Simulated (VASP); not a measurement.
Crystal: YbH3.

```xyz
4
Lattice="3.5800 0.0000 0.0000 0.0000 3.5800 0.0000 0.0000 0.0000 3.5800" Properties=species:S:1:pos:R:3 pbc="T T T"
Yb    0.0000    0.0000    0.0000
H     1.7900    0.0000    0.0000
H     0.0000    0.0000    1.7900
H     0.0000    1.7900    0.0000
```

```yaml
Program: VASP 6.6.1
Task: relaxation of cell and atoms
Functional: PBEsol
Potentials_or_basis: VASP PAW PBE potentials, release 64 (Yb, H)
Cutoff: 600 eV
k_mesh: 6 × 6 × 6
Occupations: fermi-dirac, width 0.05 eV
Spin: no spin polarisation
```

At the start: pressure 27.8 GPa; volume 11.47 Å³/atom.

**Question.** Where does the relaxation end?

**Answer.** Over 4 steps the energy falls by 389.9 meV/atom and the volume is 17.43 Å³/atom (+51.9 %); space group Pm-3m (No. 221, to 0.1 Å) before and after.

Step by step:
| step | energy change (eV) | largest force (eV/Å) | pressure (GPa) | volume (Å³) |
| --- | --- | --- | --- | --- |
| 1 | 0.0000 | 0.0000 | 27.75 | 45.88 |
| 2 | -1.3885 | 0.0000 | 6.65 | 60.38 |
| 3 | -1.5531 | 0.0000 | 1.06 | 67.97 |
| 4 | -1.5595 | 0.0000 | 0.17 | 69.70 |

Final structure:
```yaml
crystal:
  lattice:
    - [4.11540, 0.00000, 0.00000]
    - [0.00000, 4.11540, 0.00000]
    - [0.00000, 0.00000, 4.11540]
  atoms:
    - { symbol: Yb, position: [0.00000, 0.00000, 0.00000] }
    - { symbol: H, position: [0.50000, 0.00000, 0.00000] }
    - { symbol: H, position: [0.00000, 0.00000, 0.50000] }
    - { symbol: H, position: [0.00000, 0.50000, 0.00000] }
```

Caveat: the volume moved by over 15 % at a fixed basis, so the end points are rough; the PAW data sets were made with another functional, which shifts forces and pressure a little; an odd number of electrons without spin polarisation forces a metal; a magnetic or distorted state may lie lower.

Time and hardware: the PBEsol cell relaxation behind this (4 atoms in its input) needed 2.6 min of wall time on one MPI rank of Intel Xeon 8481C. Command: `mpirun -np 1 vasp_std > vasp.out`. The host was shared with other jobs.
